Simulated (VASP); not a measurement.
Consider the following.

```xyz
17
Lattice="5.6675 0.0000 0.0000 2.8337 4.0075 0.0000 0.0000 0.0000 19.8343" Properties=species:S:1:pos:R:3 pbc="T T T"
Fe     5.6675     2.0038     6.9115
Fe     2.8337     2.0038     6.9115
Fe     4.2506     0.0000     6.9115
Fe     1.4169     0.0000     6.9115
Fe     0.0000     0.0000     8.9153
Fe     2.8337     0.0000     8.9153
Fe     1.4169     2.0038     8.9153
Fe     4.2506     2.0038     8.9153
Fe     5.6675     2.0038    10.9190
Fe     2.8337     2.0038    10.9190
Fe     4.2506     0.0000    10.9190
Fe     1.4169     0.0000    10.9190
Fe     0.0000     0.0000    12.9228
Fe     2.8337     0.0000    12.9228
Fe     1.4169     2.0038    12.9228
Fe     4.2506     2.0038    12.9228
F      0.0000     0.0000    14.7889
```
Starting moments (μB, in the order of the record's atoms Fe Fe Fe Fe Fe Fe Fe Fe Fe Fe Fe Fe Fe Fe Fe Fe F): 2.5 2.5 2.5 2.5 2.5 2.5 2.5 2.5 2.5 2.5 2.5 2.5 2.5 2.5 2.5 2.5 0.0.

Computed with PBE GGA, VASP's PBE PAW potentials (set 64) (plane waves; VASP). Numerical set-up: PREC = Normal, EDIFF = 1E-5, 400 eV cut-off, 6×7×1 Γ-centred mesh, first-order Methfessel-Paxton smearing of 0.10 eV, potentials Fe F.

The cell is held fixed, and at this cut-off its stress carries a Pulay error. F starts on top of an Fe atom, where symmetry holds it sideways; other sites were not tried in this run, so this need not be the most stable one. The moments were started parallel, and other spin orders were not tried in this run.

Task: The ions are relaxed. What does this cell relax into?

Result: 
```xyz
17
Lattice="5.6675 0.0000 0.0000 2.8337 4.0075 0.0000 0.0000 0.0000 19.8343" Properties=species:S:1:pos:R:3 pbc="T T T"
Fe     5.6675     2.0018     6.8993
Fe     2.8337     2.0057     6.8993
Fe     4.2524     0.0000     6.9082
Fe     1.4150     0.0000     6.9082
Fe     0.0000     0.0000     8.8979
Fe     2.8337     0.0000     8.9013
Fe     1.4169     2.0038     8.8930
Fe     4.2506     2.0038     8.8930
Fe     5.6675     1.9917    10.9155
Fe     2.8337     2.0158    10.9155
Fe     4.2647     0.0000    10.9250
Fe     4.2365     4.0075    10.9250
Fe     0.0000     0.0000    13.0962
Fe     2.8337     0.0000    12.8192
Fe     1.4169     2.0038    12.8942
Fe     4.2506     2.0038    12.8942
F      0.0000     0.0000    14.8786
``` The cell ends with 39.96 μB, on the sites 2.58 2.58 2.57 2.57 2.30 2.34 2.35 2.35 2.31 2.31 2.29 2.29 2.44 2.60 2.72 2.72 0.14 μB.

Task: How much energy does the relaxation gain?

Result: The energy (σ→0) changes by -9.3 meV/atom, in 17 ionic steps.

| step | E(σ→0) (eV) | max force (eV/Å) | pressure (GPa) | volume (Å³) |
|---|---|---|---|---|
| 1 | -129.7754 | 1.596 | -1.28 | 450.48 |
| 2 | -129.8580 | 1.104 | -0.76 | 450.48 |
| 3 | -129.8632 | 0.636 | -0.86 | 450.48 |
| 4 | -129.8930 | 0.486 | -0.81 | 450.48 |
| 5 | -129.9103 | 0.285 | -0.71 | 450.48 |
| 6 | -129.9255 | 0.236 | -0.83 | 450.48 |
| 7 | -129.9274 | 0.281 | -0.90 | 450.48 |
| 8 | -129.9294 | 0.288 | -0.85 | 450.48 |
| 9 | -129.9304 | 0.147 | -0.86 | 450.48 |
| 10 | -129.9324 | 0.073 | -0.90 | 450.48 |
| 11 | -129.9327 | 0.041 | -0.91 | 450.48 |
| 12 | -129.9333 | 0.060 | -0.94 | 450.48 |
| 13 | -129.9332 | 0.103 | -1.00 | 450.48 |
| 14 | -129.9333 | 0.080 | -0.96 | 450.48 |
| 15 | -129.9336 | 0.037 | -1.00 | 450.48 |
| 16 | -129.9337 | 0.040 | -0.99 | 450.48 |
| 17 | -129.9338 | 0.020 | -1.01 | 450.48 |

The cell is a thin slab with vacuum, built from Fe (bcc): (110) face, F adsorbed.
